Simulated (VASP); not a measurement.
These are PBEsol GGA, VASP's PBE PAW potentials (set 64) (plane waves; VASP) values and carry that method's errors.

A VASP calculation is set up with these files.

**INCAR**
```
SYSTEM = FeCo
PREC = Accurate
ENCUT = 300
EDIFF = 1E-6
NELM = 100
ALGO = Normal
LREAL = .FALSE.
LASPH = .TRUE.
ISMEAR = 0
SIGMA = 0.2
GGA = PS
LMAXMIX = 4
LWAVE = .FALSE.
LCHARG = .FALSE.
ISIF = 2
ISPIN = 2
LORBIT = 11
```

### POSCAR
```
FeCo
1
    2.8390300000     0.0000000000     0.0000000000
    0.0000000000     2.8390300000     0.0000000000
    0.0000000000     0.0000000000     2.8390300000
Fe Co
1 1
Direct
  0.0000000000   0.0000000000   0.0000000000
  0.5000000000   0.5000000000   0.5000000000
```

### KPOINTS
```
K-points
0
gamma
  15 15 15
0 0 0
```

POTCAR, in this order: Fe Co (PBE.64 set). Program: vasp_std. The INCAR's line for the spin-polarised start is left out here.

At this cut-off the stress carries a Pulay error, which pulls relaxed volumes low. The run has a spin-polarised start.

Q: Estimate the energy per atom (σ→0), cell moment, pressure, band gap (on the k-mesh).

A: 
energy per atom (σ→0): -8352 meV/atom
cell moment: 4.49 μB
band gap (on the k-mesh): none (metal, semimetal or under 0.01 eV)
pressure: -8.83 GPa

OSZICAR:
```
...
DAV:   9    -0.167332879951E+02    0.29150E-01   -0.91016E-02 11784   0.616E+00    0.186E+00
DAV:  10    -0.167193770792E+02    0.13911E-01   -0.80906E-03 10968   0.153E+00    0.395E-01
DAV:  11    -0.167193216927E+02    0.55386E-04   -0.66834E-04  8952   0.423E-01    0.113E-01
DAV:  12    -0.167192992120E+02    0.22481E-04   -0.12347E-04  9848   0.213E-01    0.525E-02
DAV:  13    -0.167192957719E+02    0.34401E-05   -0.22301E-05 10160   0.723E-02    0.250E-02
DAV:  14    -0.167192959923E+02   -0.22046E-06   -0.11015E-05  8280   0.601E-02    0.123E-02
DAV:  15    -0.167192960097E+02   -0.17369E-07   -0.23904E-06  4912   0.283E-02
   1 F= -.16719296E+02 E0= -.16704375E+02  d E =-.298417E-01  mag=     4.4890
```

The structure comes from a computed database's FeCo entry (Pm-3m); how it stands against other phases isn't given here. The cell was not relaxed at this level. The run is one of a series of settings (GGA = PS against the base run), some of them coarse on purpose.
